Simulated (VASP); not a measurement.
# Al2Pt with PBEsol: from relaxation to properties, part 2 of 4

What structure does Al2Pt take at this level, and what are its properties? The start is a cell from a database of measured crystal structures.

VASP 6.6.1; PBEsol; plane waves and PAW (Al, Pt).

Still holding for the runs below: The k-mesh is coarse for a metal.

So far. Step 2 (Full relaxation (PBEsol)): It ends with forces that vanish by symmetry and a pressure of 0.01 GPa. The volume lies -0.7 % from that of the database's start, which holds the thermal and zero-point expansion of its experiment. The relaxed cell has a = 5.896 Å (conventional setting).

The database entry behind the starting cell differs from later determinations by our own check (0.1 to 0.3 % short, probably kX units), so it need not match the best structure at ambient conditions.

## (3) Single point with fields (PBEsol)

The relaxed cell gets a fresh self-consistent run, on a basis set for its own volume, to fix the density and to check the remaining stress.

Contents of INCAR:

```
SYSTEM = Al2Pt
PREC = Accurate
ENCUT = 400
EDIFF = 1E-06
NELM = 100
ISMEAR = 1
SIGMA = 0.2
LREAL = .FALSE.
ALGO = Normal
GGA = PS
NBANDS = 14
LASPH = .TRUE.
LORBIT = 11
LWAVE = .FALSE.
LCHARG = .TRUE.
ISIF = 2
LELF = .TRUE.
LVHAR = .TRUE.
```

Contents of POSCAR:

```
Al2Pt
1.0
    0.0000000000      2.9478358275      2.9478358275
    2.9478358275      0.0000000000      2.9478358275
    2.9478358275      2.9478358275      0.0000000000
Al Pt
2 1
Direct
    0.2500000000      0.2500000000      0.2500000000
    0.7500000000      0.7500000000      0.7500000000
    0.0000000000      0.0000000000      0.0000000000
```

Contents of KPOINTS:

```
Automatic mesh
0
Gamma
7 7 7
0 0 0
```

The projector-augmented-wave data sets are Al and Pt (PBE family, release 64).

Launch:

```sh
$ mpirun -np 2 vasp_std
```

What it wrote:

```text
[banner, memory and clock lines left out]
running    2 mpi-ranks, on    1 nodes
 distrk:  each k-point on    2 cores,    1 groups
 distr:  one band on    1 cores,    2 groups

 POSCAR found type information on POSCAR AlPt
 POSCAR found :  2 types and       3 ions
 [... a notice as in an earlier step ...]

 LDA part: xc-table for (Slater+PW92), standard interpolation
 POSCAR, INCAR and KPOINTS ok, starting setup
 FFT: planning ... GRIDC
 FFT: planning ... GRID_SOFT
 FFT: planning ... GRID
 WAVECAR not read
 entering main loop
       N       E                     dE             d eps       ncg     rms          rms(c)
DAV:   1     0.376742412986E+02    0.37674E+02   -0.58693E+03   576   0.788E+02
DAV:   2    -0.171405836958E+02   -0.54815E+02   -0.49537E+02   682   0.154E+02
DAV:   3    -0.184109785538E+02   -0.12704E+01   -0.12633E+01   722   0.224E+01
DAV:   4    -0.184204036758E+02   -0.94251E-02   -0.94240E-02   668   0.235E+00
DAV:   5    -0.184205557544E+02   -0.15208E-03   -0.15208E-03   736   0.306E-01    0.898E+00
DAV:   6    -0.178886740281E+02    0.53188E+00   -0.22872E+00   620   0.140E+01    0.222E+00
DAV:   7    -0.177941960597E+02    0.94478E-01   -0.17236E-01   602   0.400E+00    0.166E+00
DAV:   8    -0.177560317355E+02    0.38164E-01   -0.32474E-02   650   0.150E+00    0.263E-01
DAV:   9    -0.177558061127E+02    0.22562E-03   -0.15842E-03   722   0.345E-01    0.168E-01
DAV:  10    -0.177558582171E+02   -0.52104E-04   -0.19643E-04   676   0.113E-01    0.191E-02
DAV:  11    -0.177558537159E+02    0.45012E-05   -0.15051E-05   698   0.379E-02    0.806E-03
DAV:  12    -0.177558538019E+02   -0.85935E-07   -0.14137E-06   508   0.820E-03
   1 F= -.17755854E+02 E0= -.17753117E+02  d E =-.821080E-02
```

It took 4.8 s on 2 MPI ranks of Intel Xeon Platinum 8488C (Sapphire Rapids), shared host; peak memory 0.24 GiB.

OUTCAR, selected parts (step 3):

```text
  LATTYP: Found a face centered cubic cell.
 ALAT       =     5.8956716550

The static configuration has the point symmetry O_h .

 Found     20 irreducible k-points:

   ENCUT  =  400.0 eV  29.40 Ry    5.42 a.u.   6.80  6.80  6.80*2*pi/ulx,y,z

   NELECT =      16.0000    total number of electrons

 E-fermi :   7.8500

 k-point     1 :       0.0000    0.0000    0.0000
  band No.  band energies     occupation
    ...
      2       2.7753      2.00000
      3       2.7753      2.00000
      4       2.7753      2.00000
      5       4.1364      2.00000
      6       4.1364      2.00000
      7      10.9250     -0.00000
      8      11.6755     -0.00000
      9      11.6755     -0.00000
     10      11.6755     -0.00000
     11      13.3422      0.00000
    ...

 k-point     2 :       0.1429    0.0000    0.0000
  band No.  band energies     occupation
    ...
      2       2.6176      2.00000
      3       2.8652      2.00000
      4       2.8652      2.00000
      5       4.1093      2.00000
      6       4.1093      2.00000
      7       9.1405     -0.00000
      8      11.0093     -0.00000
      9      11.0093     -0.00000
     10      11.3062     -0.00000
     11      13.7275      0.00000
    ...

  Total        0.0107363      0.0107363      0.0107363      0.0000000      0.0000000      0.0000000
  in kB        0.3357575      0.3357575      0.3357575      0.0000000      0.0000000      0.0000000
  external PRESSURE =       0.3357575 kB  Pullay stress =       0.0000000 kB

  energy-cutoff  :      400.00
  volume of cell :       51.23
      direct lattice vectors                 reciprocal lattice vectors
     0.000000000  2.947835828  2.947835828    -0.169615959  0.169615959  0.169615959
     2.947835828  0.000000000  2.947835828     0.169615959 -0.169615959  0.169615959
     2.947835828  2.947835828  0.000000000     0.169615959  0.169615959 -0.169615959

 POSITION                                       TOTAL-FORCE (eV/Angst)
 -----------------------------------------------------------------------------------
      1.47392      1.47392      1.47392         0.000000      0.000000      0.000000
      4.42175      4.42175      4.42175        -0.000000     -0.000000     -0.000000
      0.00000      0.00000      0.00000        -0.000000     -0.000000     -0.000000
 -----------------------------------------------------------------------------------
    total drift:                               -0.000000     -0.000000      0.000000

  FREE ENERGIE OF THE ION-ELECTRON SYSTEM (eV)
  ---------------------------------------------------
  free  energy   TOTEN  =       -17.7558538019 eV

  energy  without entropy=      -17.7476430064  energy(sigma->0) =      -17.75311687

[... 5 parts as in an earlier step ...]

[... 6 further parts left out ...]
```

Numbers from this step:

```
SCF cycles   : 12
Fermi energy : 7.85 eV
pressure     : 0.03358 GPa
```

Valence electrons inside each PAW sphere by angular momentum. Sphere charges, by row:

| atom | s (e) | p (e) | d (e) | tot (e) |
| --- | --- | --- | --- | --- |
| Al1 | 0.401 | 0.365 | 0 | 0.766 |
| Al2 | 0.401 | 0.365 | 0 | 0.766 |
| Pt3 | 0.835 | 0.728 | 8.165 | 9.728 |

ELF in the ac plane of a cell with a along [110], b along [-110] and c along [001] of the cube at fractional y = 0.000, with atoms of Al and Pt within 0.2 Å of it. It is the smooth field of the valence electrons, not physical close to the nuclei.

Values, 9 rows by 16 columns, each cell a mean:
```
0.09 0.30 0.50 0.56 0.53 0.54 0.38 0.13 0.09 0.30 0.50 0.56 0.53 0.54 0.38 0.13
0.37 0.47 0.61 0.32 0.21 0.56 0.52 0.39 0.37 0.47 0.61 0.32 0.21 0.56 0.52 0.39
0.29 0.38 0.35 0.09 0.06 0.27 0.40 0.31 0.29 0.38 0.35 0.09 0.06 0.27 0.40 0.31
0.07 0.14 0.28 0.40 0.42 0.34 0.18 0.08 0.07 0.14 0.28 0.40 0.42 0.34 0.18 0.08
0.02 0.09 0.27 0.47 0.50 0.35 0.13 0.03 0.02 0.09 0.27 0.47 0.50 0.35 0.13 0.03
0.11 0.18 0.29 0.32 0.32 0.30 0.22 0.13 0.11 0.18 0.29 0.32 0.32 0.30 0.22 0.13
0.34 0.43 0.42 0.10 0.04 0.32 0.47 0.36 0.34 0.43 0.42 0.10 0.04 0.32 0.47 0.36
0.33 0.44 0.60 0.41 0.32 0.61 0.50 0.36 0.33 0.44 0.60 0.41 0.32 0.61 0.50 0.36
0.07 0.25 0.46 0.54 0.54 0.50 0.35 0.07 0.07 0.25 0.46 0.54 0.54 0.50 0.35 0.07
```
Columns run along a (8.3 Å), rows up along c (5.9 Å), edges of the conventional cell, whose origin can differ from the input's. Atoms in or near the plane, at fractional coordinates: Al at (0.25, 0.25), Al at (0.75, 0.25), Al at (0.25, 0.75), Al at (0.75, 0.75), Pt at (0.00, 0.00), Pt at (0.50, 0.00).

Electrostatic potential energy in the ac plane of a cell with a along [110], b along [-110] and c along [001] of the cube at fractional y = 0.000, with atoms of Al and Pt within 0.2 Å of it. With pseudopotentials it is smooth inside the atoms' cores, unlike the true potential.

Values in eV, 9 rows by 16 columns, each cell a mean:
```
-59 -31  -4  -5  -6  -3 -19 -54 -59 -31  -4  -5  -6  -3 -19 -54
-11  -4 -10 -48 -58 -19  -3  -9 -11  -4 -10 -48 -58 -19  -3  -9
  3   1 -13 -61 -72 -25  -2   2   3   1 -13 -61 -72 -25  -2   2
  4   3  -2 -10 -13  -4   2   4   4   3  -2 -10 -13  -4   2   4
  4   3   2   0  -1   1   3   4   4   3   2   0  -1   1   3   4
  4   2  -4 -20 -25  -8   1   3   4   2  -4 -20 -25  -8   1   3
  2   0 -15 -68 -79 -29  -2   2   2   0 -15 -68 -79 -29  -2   2
-22  -8  -8 -33 -42 -13  -5 -18 -22  -8  -8 -33 -42 -13  -5 -18
-66 -37  -4  -2  -2  -2 -23 -60 -66 -37  -4  -2  -2  -2 -23 -60
```
Columns run along a (8.3 Å; values clipped at the 3rd and 97th percentile), rows up along c (5.9 Å), edges of the conventional cell, whose origin can differ from the input's. Atoms in or near the plane, at fractional coordinates: Al at (0.25, 0.25), Al at (0.75, 0.25), Al at (0.25, 0.75), Al at (0.75, 0.75), Pt at (0.00, 0.00), Pt at (0.50, 0.00).

Valence density in the ac plane of a cell with a along [110], b along [-110] and c along [001] of the cube at fractional y = 0.000, with atoms of Al and Pt within 0.2 Å of it. It is the smooth field of the valence electrons, not physical close to the nuclei.

Ten even steps from '_' (0.0 e/Å³) to '@' (3.3 e/Å³), each cell a mean:
```
%%**--..________..--**%%##==::__________::==##
++--::..________..::==++==::..__________..--==
::....____________....::......__________....::
______________________________________________
______________________________________________
______________________________________________
______________________________________________
______________________________________________
______________________________________________
______________________________________________
______________________________________________
______________________________________________
....________________......__________________..
--::....________....::----....__________..::--
**++::..________..::++****--..__________..--**
@@**--..________..--##@@%%++::________..::++%%
```
Columns run along a (8.3 Å), rows up along c (5.9 Å), edges of the conventional cell, whose origin can differ from the input's. Atoms in or near the plane, at fractional coordinates: Al at (0.25, 0.25), Al at (0.75, 0.25), Al at (0.25, 0.75), Al at (0.75, 0.75), Pt at (0.00, 0.00), Pt at (0.50, 0.00).

In this run the pressure is 0.03 GPa, small enough to go on.

## (4) Band structure (PBEsol)

The mesh alone shows little of the dispersion and can miss band extrema, so KPOINTS_OPT adds a path through the symmetry points after the self-consistent cycle.

Contents of INCAR:

```
SYSTEM = Al2Pt
PREC = Accurate
ENCUT = 400
EDIFF = 1E-06
NELM = 100
ISMEAR = 1
SIGMA = 0.2
LREAL = .FALSE.
ALGO = Normal
GGA = PS
NBANDS = 21
LASPH = .TRUE.
LORBIT = 11
LWAVE = .FALSE.
LCHARG = .FALSE.
KPAR = 2
```

POSCAR is that of step 3.

KPOINTS is that of step 3.

Contents of KPOINTS_OPT:

```
Line mode
16
Line-mode
Reciprocal
  0.00000000   0.00000000   0.00000000 GAMMA
  0.50000000   0.00000000   0.50000000 X

  0.50000000   0.00000000   0.50000000 X
  0.50000000   0.25000000   0.75000000 W

  0.50000000   0.25000000   0.75000000 W
  0.37500000   0.37500000   0.75000000 K

  0.37500000   0.37500000   0.75000000 K
  0.00000000   0.00000000   0.00000000 GAMMA

  0.00000000   0.00000000   0.00000000 GAMMA
  0.50000000   0.50000000   0.50000000 L

  0.50000000   0.50000000   0.50000000 L
  0.62500000   0.25000000   0.62500000 U

  0.62500000   0.25000000   0.62500000 U
  0.50000000   0.25000000   0.75000000 W

  0.50000000   0.25000000   0.75000000 W
  0.50000000   0.50000000   0.50000000 L

  0.50000000   0.50000000   0.50000000 L
  0.37500000   0.37500000   0.75000000 K

  0.62500000   0.25000000   0.62500000 U
  0.50000000   0.00000000   0.50000000 X
```

Launch:

```sh
$ mpirun -np 2 vasp_std
```

What it wrote:

```text
[banner, memory and clock lines left out]
running    2 mpi-ranks, on    1 nodes
 distrk:  each k-point on    1 cores,    2 groups
 distr:  one band on    1 cores,    1 groups

 POSCAR found type information on POSCAR AlPt
 POSCAR found :  2 types and       3 ions
 [... a notice as in an earlier step ...]

 LDA part: xc-table for (Slater+PW92), standard interpolation
 POSCAR, INCAR and KPOINTS ok, starting setup
 FFT: planning ... GRIDC
 FFT: planning ... GRID_SOFT
 FFT: planning ... GRID
 WAVECAR not read
 entering main loop
       N       E                     dE             d eps       ncg     rms          rms(c)
DAV:   1     0.372380863067E+02    0.37238E+02   -0.53628E+03   864   0.515E+02
DAV:   2    -0.170751959361E+02   -0.54313E+02   -0.48065E+02   963   0.124E+02
DAV:   3    -0.184086887792E+02   -0.13335E+01   -0.13225E+01  1019   0.171E+01
DAV:   4    -0.184203505511E+02   -0.11662E-01   -0.11660E-01   985   0.187E+00
DAV:   5    -0.184205546630E+02   -0.20411E-03   -0.20411E-03  1013   0.251E-01    0.898E+00
DAV:   6    -0.178897790333E+02    0.53078E+00   -0.13704E+00   970   0.931E+00    0.222E+00
DAV:   7    -0.177941117678E+02    0.95667E-01   -0.10540E-01   940   0.260E+00    0.166E+00
DAV:   8    -0.177559776884E+02    0.38134E-01   -0.28478E-02   975   0.105E+00    0.253E-01
DAV:   9    -0.177558040859E+02    0.17360E-03   -0.10021E-03  1029   0.190E-01    0.160E-01
DAV:  10    -0.177558547498E+02   -0.50664E-04   -0.10988E-04   978   0.582E-02    0.140E-02
DAV:  11    -0.177558536728E+02    0.10770E-05   -0.52791E-06   988   0.175E-02    0.640E-03
DAV:  12    -0.177558537292E+02   -0.56335E-07   -0.82428E-07   807   0.439E-03
   1 F= -.17755854E+02 E0= -.17753117E+02  d E =-.821033E-02
 Start KPOINTS_OPT (optional k-point list driver)
k-point batch [1-20\160]
       N       E                     dE             ncg
DAV:   1     0.233620021822E+04   -0.35579E+04      864
DAV:   2     0.128488124312E+04   -0.10513E+04      965
DAV:   3     0.126023981126E+04   -0.24641E+02     1019
DAV:   4     0.126000392106E+04   -0.23589E+00      998
DAV:   5     0.125999923826E+04   -0.46828E-02     1034
DAV:   6     0.125999912352E+04   -0.11474E-03     1012
DAV:   7     0.125999912044E+04   -0.30744E-05     1011
DAV:   8     0.125999912036E+04   -0.80420E-07      668
[...]
k-point batch [141-160\160]
       N       E                     dE             ncg
DAV:   1     0.223257848511E+04   -0.78135E+04      848
DAV:   2     0.115432982769E+04   -0.10782E+04      950
DAV:   3     0.112900244070E+04   -0.25327E+02     1112
DAV:   4     0.112875207334E+04   -0.25037E+00      985
DAV:   5     0.112874699500E+04   -0.50783E-02     1074
DAV:   6     0.112874686700E+04   -0.12800E-03     1023
DAV:   7     0.112874686345E+04   -0.35509E-05     1033
DAV:   8     0.112874686335E+04   -0.10039E-06      699
```

It took 21 s on 2 MPI ranks; peak memory 0.3 GiB; 36 s of CPU time.

OUTCAR, selected parts (step 4):

```text
The static configuration has the point symmetry O_h .

 Found     20 irreducible k-points:

   k-points           NKPTS =     20   k-points in BZ     NKDIM =     20   number of bands    NBANDS=     21

   NELECT =      16.0000    total number of electrons

 E-fermi :   7.8501

 k-point     1 :       0.0000    0.0000    0.0000
  band No.  band energies     occupation
    ...
      2       2.7756      2.00000
      3       2.7756      2.00000
      4       2.7756      2.00000
      5       4.1368      2.00000
      6       4.1368      2.00000
      7      10.9249     -0.00000
      8      11.6756     -0.00000
      9      11.6756     -0.00000
     10      11.6756     -0.00000
     11      13.3423      0.00000
    ...

 k-point     2 :       0.1429    0.0000    0.0000
  band No.  band energies     occupation
    ...
      2       2.6178      2.00000
      3       2.8655      2.00000
      4       2.8655      2.00000
      5       4.1097      2.00000
      6       4.1097      2.00000
      7       9.1406     -0.00000
      8      11.0094     -0.00000
      9      11.0094     -0.00000
     10      11.3062     -0.00000
     11      13.7275      0.00000
    ...

  Total        0.0032526      0.0032526      0.0032526      0.0000000      0.0000000      0.0000000
  in kB        0.1017180      0.1017180      0.1017180      0.0000000      0.0000000      0.0000000
  external PRESSURE =       0.1017180 kB  Pullay stress =       0.0000000 kB

 POSITION                                       TOTAL-FORCE (eV/Angst)
 -----------------------------------------------------------------------------------
      1.47392      1.47392      1.47392        -0.000000     -0.000000     -0.000000
      4.42175      4.42175      4.42175         0.000000      0.000000      0.000000
      0.00000      0.00000      0.00000        -0.000000      0.000000     -0.000000
 -----------------------------------------------------------------------------------
    total drift:                               -0.000000     -0.000000      0.000000

  FREE ENERGIE OF THE ION-ELECTRON SYSTEM (eV)
  ---------------------------------------------------
  free  energy   TOTEN  =       -17.7558537292 eV

  energy  without entropy=      -17.7476434032  energy(sigma->0) =      -17.75311695

[... 9 parts as in an earlier step ...]

[... 4 further parts left out ...]
```

Spin-orbit coupling is off here; with elements this heavy it splits and shifts levels by tenths of an eV or more.

Numbers from this step:

| Item | Value |
| --- | --- |
| bands | 21 |
| Fermi energy | 7.850 eV |
| pressure | 0.01017 GPa |

Electronic bands along the path, in eV, zero at the Fermi level; # counts the bands kept:

| point | #6 | #7 | #8 | #9 | #10 | #11 | #12 | #13 |
| --- | --- | --- | --- | --- | --- | --- | --- | --- |
| Γ | -3.71 | 3.07 | 3.83 | 3.83 | 3.83 | 5.49 | 5.49 | 5.49 |
| 0.53 of the way | -3.45 | -0.33 | 0.31 | 0.31 | 3.17 | 3.75 | 7.83 | 7.83 |
| X | -3.44 | -3.21 | -1.59 | -1.59 | 3.24 | 3.36 | 8.12 | 10.87 |
| 0.47 of the way | -3.53 | -3.27 | -1.94 | -1.17 | 3.76 | 4.03 | 7.17 | 9.29 |
| W | -3.27 | -2.78 | -2.78 | -0.88 | 5.27 | 5.27 | 6.15 | 6.33 |
| 0.47 of the way | -3.44 | -3.01 | -2.29 | -0.77 | 4.13 | 5.59 | 6.13 | 7.64 |
| K | -3.65 | -3.05 | -2.00 | -0.59 | 3.34 | 5.45 | 6.82 | 8.68 |
| 0.47 of the way | -3.51 | -1.52 | -0.34 | 2.22 | 4.15 | 5.25 | 5.64 | 6.74 |
| Γ | -3.71 | 3.07 | 3.83 | 3.83 | 3.83 | 5.49 | 5.49 | 5.49 |
| 0.53 of the way | -3.72 | -1.19 | 2.17 | 2.17 | 3.85 | 5.44 | 5.49 | 5.49 |
| L | -3.49 | -3.49 | 1.05 | 1.05 | 3.78 | 5.21 | 5.21 | 5.47 |
| 0.47 of the way | -3.56 | -3.30 | -0.48 | 0.50 | 3.49 | 5.80 | 6.24 | 6.94 |
| U | -3.65 | -3.05 | -2.00 | -0.59 | 3.34 | 5.45 | 6.82 | 8.68 |
| 0.47 of the way | -3.47 | -3.02 | -2.22 | -0.74 | 3.96 | 5.56 | 6.25 | 7.86 |
| W | -3.27 | -2.78 | -2.78 | -0.88 | 5.27 | 5.27 | 6.15 | 6.33 |
| 0.53 of the way | -3.51 | -3.27 | -0.78 | 0.24 | 3.82 | 5.27 | 6.90 | 7.14 |
| L | -3.49 | -3.49 | 1.05 | 1.05 | 3.78 | 5.21 | 5.21 | 5.47 |
| 0.53 of the way | -3.58 | -3.24 | -0.78 | 0.37 | 3.46 | 5.94 | 6.48 | 6.97 |
| K | -3.65 | -3.05 | -2.00 | -0.59 | 3.34 | 5.45 | 6.82 | 8.68 |
| jump to U | -3.65 | -3.05 | -2.00 | -0.59 | 3.34 | 5.45 | 6.82 | 8.68 |
| 0.47 of the way | -3.57 | -3.39 | -1.74 | -1.25 | 3.29 | 4.04 | 7.55 | 9.91 |
| X | -3.44 | -3.21 | -1.59 | -1.59 | 3.24 | 3.36 | 8.12 | 10.87 |

Of the projections kept (Al, Pt), the largest for each band there; the rest of the weight can lie on other orbitals:

| point | #6 | #7 | #8 | #9 | #10 | #11 | #12 | #13 |
| --- | --- | --- | --- | --- | --- | --- | --- | --- |
| Γ | Pt 1.00 | Al 1.00 | Pt 0.97 | Pt 0.97 | Pt 0.97 | Pt 0.59 | Pt 0.59 | Pt 0.59 |
| X | Pt 0.98 | Pt 1.00 | Pt 0.51 | Pt 0.51 | Pt 0.63 | Pt 0.95 | - | Al 0.86 |
| W | Pt 1.00 | Pt 0.82 | Pt 0.82 | Pt 0.85 | Al 0.56 | Al 0.56 | Pt 0.92 | Pt 0.73 |
| K | Pt 0.97 | Pt 0.91 | Pt 0.87 | Pt 0.66 | Pt 0.68 | Pt 0.65 | Al 0.64 | Al 0.88 |
| Γ | Pt 1.00 | Al 1.00 | Pt 0.97 | Pt 0.97 | Pt 0.97 | Pt 0.59 | Pt 0.59 | Pt 0.59 |
| L | Pt 1.00 | Pt 1.00 | Pt 0.59 | Pt 0.59 | Al 0.99 | Pt 0.65 | Pt 0.65 | Pt 0.61 |

There is no gap at this level.

(Continued in part 3 of 4.)

[Lines on the potential files, build, host, timing and source positions are cut from VASP's logs without a mark.]

[Logs are printed without paths, hosts, clocks, repeated set-up lines and the standing remarks that a program may print on its own settings, such as how far it seeks lower states.]

[Hosts, paths, dates, database ids (printed as entryN), source tags and the programs' standing remarks are cut or masked in the printed files.]

[A measured line is paired with the nearest computed mode of its activity, which favours agreement.]

[In band tables of VASP the shares of atoms and orbitals are scaled to a sum of 1 inside the atoms' spheres.]
